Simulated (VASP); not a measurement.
Input of a VASP 6.6.1 run:

The input INCAR:

```
ALGO     = Normal         # electronic algorithm
EDIFF    = 1E-6           # SCF threshold, eV
ENCUT    = 520            # plane-wave cutoff, eV
GGA_COMPAT= F            
ISIF     = 2              # what is computed and relaxed
ISMEAR   = 0              # smearing method
ISPIN    = 2              # spin polarisation
LASPH    = T              # aspherical terms in the spheres
LCHARG   = F              # write CHGCAR
LMAXMIX  = 4              # l up to which the mixer works
LORBIT   = 11             # projections on sites
LREAL    = Auto         
LWAVE    = F              # write WAVECAR
MAGMOM   = 0 0 0 0 0 0 0 0 0 0.06 0.06 0.08 0.01 0.08 0.01 3.31 # initial moments
NBANDS   = 85             # bands
NELM     = 200            # most SCF steps
PREC     = Accurate       # precision mode
SIGMA    = 0.01           # smearing width, eV
```

KPOINTS

```
k-points
0
Gamma
  1 2 2
```

File POSCAR:

```
Mg7FeO8
1.0
    8.5500000000      0.0000000000      0.0000000000
    0.0000000000      4.2750000000      0.0000000000
    0.0000000000      0.0000000000      4.2750000000
Mg O Fe
7 8 1
Direct
    0.0000000000      0.0000000000      0.0000000000
    0.5000000000      0.0000000000      0.0000000000
    0.5000000000      0.5000000000      0.5000000000
    0.2500000000      0.0000000000      0.5000000000
    0.7500000000      0.0000000000      0.5000000000
    0.2500000000      0.5000000000      0.0000000000
    0.7500000000      0.5000000000      0.0000000000
    0.2500000000      0.0000000000      0.0000000000
    0.7500000000      0.0000000000      0.0000000000
    0.2500000000      0.5000000000      0.5000000000
    0.7500000000      0.5000000000      0.5000000000
    0.0000000000      0.0000000000      0.5000000000
    0.5000000000      0.0000000000      0.5000000000
    0.0000000000      0.5000000000      0.0000000000
    0.5000000000      0.5000000000      0.0000000000
    0.0000000000      0.5000000000      0.5000000000
```

Potentials or basis: VASP PAW LDA potentials, release 64 (Mg_sv, O, Fe_sv).

Command:

```sh
$ cat potpaw_LDA.64/Mg_sv/POTCAR potpaw_LDA.64/O/POTCAR potpaw_LDA.64/Fe_sv/POTCAR > POTCAR
$ mpirun -np 1 vasp_std > vasp.out
```

Predict the net moment.

3.50 μB per cell.

What does it give for the site moments?

Mg -0.00, +0.00 (each value once); O +0.00, +0.05, +0.07, +0.01 (each value once); Fe +3.02 μB.

What does it give for the largest force?

0.608 eV/Å.

Forces on the atoms (eV/Å):
```
Mg   0.000  0.000  0.000
Mg   0.000  0.000  0.000
Mg   0.000  0.000  0.000
Mg  -0.048  0.000  0.000
Mg   0.048  0.000  0.000
Mg  -0.048  0.000  0.000
Mg   0.048  0.000  0.000
O   -0.118  0.000  0.000
O    0.118  0.000  0.000
O    0.608  0.000  0.000
O   -0.608  0.000  0.000
O    0.000  0.000  0.000
O    0.000  0.000  0.000
O    0.000  0.000  0.000
O    0.000  0.000  0.000
Fe   0.000  0.000  0.000
```

Caveat: the k points lie up to 0.73 Å⁻¹ apart.

Cost: the LDA single point behind this (16 atoms in its input) took 57 s of wall time on one MPI rank of Intel Xeon 6975P-C (Granite Rapids). The host was shared, so the time is rough.
